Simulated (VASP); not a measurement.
```yaml
crystal:
  lattice:
    - [4.28255, 0.00000, 0.00000]
    - [0.00000, 6.05644, 0.00000]
    - [0.00000, 0.00000, 27.98876]
  atoms:
    - { symbol: Al, position: [0.50000, 0.25440, 0.30788] }
    - { symbol: Al, position: [0.00000, 0.25018, 0.38527] }
    - { symbol: Al, position: [0.00000, 0.74982, 0.38527] }
    - { symbol: Al, position: [0.50000, 0.74560, 0.30788] }
    - { symbol: Al, position: [0.50000, 0.24990, 0.46223] }
    - { symbol: Al, position: [0.00000, 0.25010, 0.53777] }
    - { symbol: Al, position: [0.00000, 0.74990, 0.53777] }
    - { symbol: Al, position: [0.50000, 0.75010, 0.46223] }
    - { symbol: Al, position: [0.50000, 0.24982, 0.61473] }
    - { symbol: Al, position: [0.00000, 0.24560, 0.69212] }
    - { symbol: Al, position: [0.00000, 0.75440, 0.69212] }
    - { symbol: Al, position: [0.50000, 0.75018, 0.61473] }
    - { symbol: Au, position: [0.00000, 0.00000, 0.30981] }
    - { symbol: Au, position: [0.50000, 0.50000, 0.38613] }
    - { symbol: Au, position: [0.00000, 0.00000, 0.46150] }
    - { symbol: Au, position: [0.50000, 0.50000, 0.53850] }
    - { symbol: Au, position: [0.00000, 0.00000, 0.61387] }
    - { symbol: Au, position: [0.50000, 0.50000, 0.69019] }
```

Calculation: PBE GGA, VASP's PBE PAW potentials (set 64) (plane waves; VASP 6.6.1). Run with PREC = Normal, LREAL = Auto, 400 eV cut-off, 7×5×1 Γ-centred mesh, first-order Methfessel-Paxton smearing of 0.10 eV, potentials Al Au.

Unless said otherwise, spin-orbit coupling is left out, though it shifts the bands of the heavy elements here.

Q: What does the run give for the energy per atom (σ→0), band gap (on the k-mesh) with the smallest direct gap where there is one?

A: 
band gap (on the k-mesh): none (metal, semimetal or under 0.01 eV)
energy per atom (σ→0): -3.804 eV/atom

Total energies compare only between runs with the same potentials, cut-off and functional.

The cell is a thin slab with vacuum, built from AuAl2 (fluorite): (110) face.
